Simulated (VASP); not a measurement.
Given:

```yaml
crystal:
  lattice:
    - [1.85106, -3.20613, 0.00000]
    - [1.85106, 3.20613, 0.00000]
    - [0.00000, 0.00000, 6.55738]
  atoms:
    - { symbol: Sn, position: [0.00000, 0.00000, 0.00000] }
    - { symbol: S, position: [0.33333, 0.66667, 0.22530] }
    - { symbol: S, position: [0.66667, 0.33333, 0.77470] }
```

Calculation: PBE GGA, VASP's PBE PAW potentials (set 64) (plane waves; VASP). Settings: 480 eV cut-off, 10×10×6 Γ-centred mesh, Gaussian smearing of 0.050 eV, potentials Sn_d S.

Without a dispersion term in the relaxation, distances and binding between the weakly bound layers, chains or molecules are unreliable, and so is what depends on them.

Each row applies one change to this cell, which was relaxed at other settings and keeps the small stress of the first row; at a fixed cut-off the stress holds a Pulay part, so it need not integrate to ΔE exactly. Stress is in GPa, positive when the cell is compressed.

| change | ΔE (meV/atom) | σxx | σyy | σzz | largest shear component, with its sign (GPa) |
|---|---|---|---|---|---|
| none | 0.0 | -0.02 | -0.02 | 0.13 | 0.00 |
| isotropic strain of +0.5 % with the ions relaxed | 0.3 | -0.64 | -0.64 | 0.14 | 0.00 |
| isotropic strain of -0.5 % with the ions relaxed | 0.8 | 0.69 | 0.69 | 0.23 | 0.00 |
| isotropic strain of +1.0 % with the ions relaxed | 1.7 | -1.25 | -1.25 | 0.08 | 0.00 |
| isotropic strain of -1.0 % with the ions relaxed | 2.9 | 1.44 | 1.44 | 0.32 | 0.00 |
| isotropic strain of +1.5 % with the ions relaxed | 4.1 | -1.83 | -1.83 | 0.05 | 0.00 |
| isotropic strain of -1.5 % with the ions relaxed | 6.1 | 2.23 | 2.23 | 0.42 | 0.00 |
| isotropic strain of +2.0 % with the ions relaxed | 7.5 | -2.36 | -2.36 | 0.04 | 0.00 |
| isotropic strain of -2.0 % with the ions relaxed | 10.7 | 3.05 | 3.05 | 0.52 | 0.00 |
| isotropic strain of +2.5 % with the ions relaxed | 11.8 | -2.87 | -2.87 | 0.00 | 0.00 |
| isotropic strain of -2.5 % with the ions relaxed | 16.6 | 3.91 | 3.91 | 0.58 | 0.00 |
| isotropic strain of +3.0 % with the ions relaxed | 17.1 | -3.35 | -3.35 | -0.03 | 0.00 |
| isotropic strain of -3.0 % with the ions relaxed | 23.9 | 4.84 | 4.84 | 0.72 | 0.00 |

Failed runs are left out, and for metals the shear rows, which the mesh's noise covers.

The compound is SnS2 in the 1T layered structure.
